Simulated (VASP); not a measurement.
An input for Quantum ESPRESSO's pw.x (written as the equivalent of a VASP run, and not itself run):

```
&CONTROL
  calculation = 'scf'
  pseudo_dir = './pseudo'
  outdir = './out'
  tprnfor = .true.
  tstress = .true.
/
&SYSTEM
  ibrav = 0
  nat = 1
  ntyp = 1
  ecutwfc = 82
  occupations = 'smearing'
  smearing = 'methfessel-paxton'
  degauss = 0.00735
  input_dft = 'pbe'
/
&ELECTRONS
  conv_thr = 7.3e-09
  electron_maxstep = 100
/
ATOMIC_SPECIES
  Nb 92.906 Nb.upf
CELL_PARAMETERS angstrom
    -1.6692264    1.6526994    1.6526994
     1.6692264   -1.6526994    1.6526994
     1.6692264    1.6526994   -1.6526994
ATOMIC_POSITIONS crystal
  Nb   0.0000000  0.0000000  0.0000000
K_POINTS automatic
  14 14 14 0 0 0
```

Translate this input to VASP (INCAR, KPOINTS, POSCAR, choice of POTCAR).

This is not unique; one that fits is 
POSCAR:
```
Nb
1
   -1.6692264000     1.6526994059     1.6526994059
    1.6692264000    -1.6526994059     1.6526994059
    1.6692264000     1.6526994059    -1.6526994059
Nb
1
Direct
  0.0000000000   0.0000000000   0.0000000000
```

**KPOINTS**
```
Automatic mesh
0
Gamma
14 14 14
0 0 0
```

**INCAR**
```
! general
SYSTEM =Nb
PREC   =Accurate
ENCUT  =480
LREAL  =.FALSE.
LASPH  =.TRUE.

! electronic loop
EDIFF  =1E-7
NELM   =100
ALGO   =Normal
LMAXMIX=4

! smearing
ISMEAR =1
SIGMA  =0.1

! functional
GGA    =PE

! ions
ISIF   =2

! output
LWAVE  =.FALSE.
LCHARG =.FALSE.
```

POTCAR, in this order: Nb_sv (PBE.64 set). Program: vasp_std.

What does not carry over: the potentials are each code's own (VASP's PAW set, PseudoDojo norm-conserving files in pw.x), so ENCUT and ecutwfc are chosen apart and not converted; conv_thr bounds pw.x's estimated SCF error, while EDIFF bounds the energy change between steps.

The compound is Nb in the bcc structure. This cell was strained or had an atom moved on purpose.
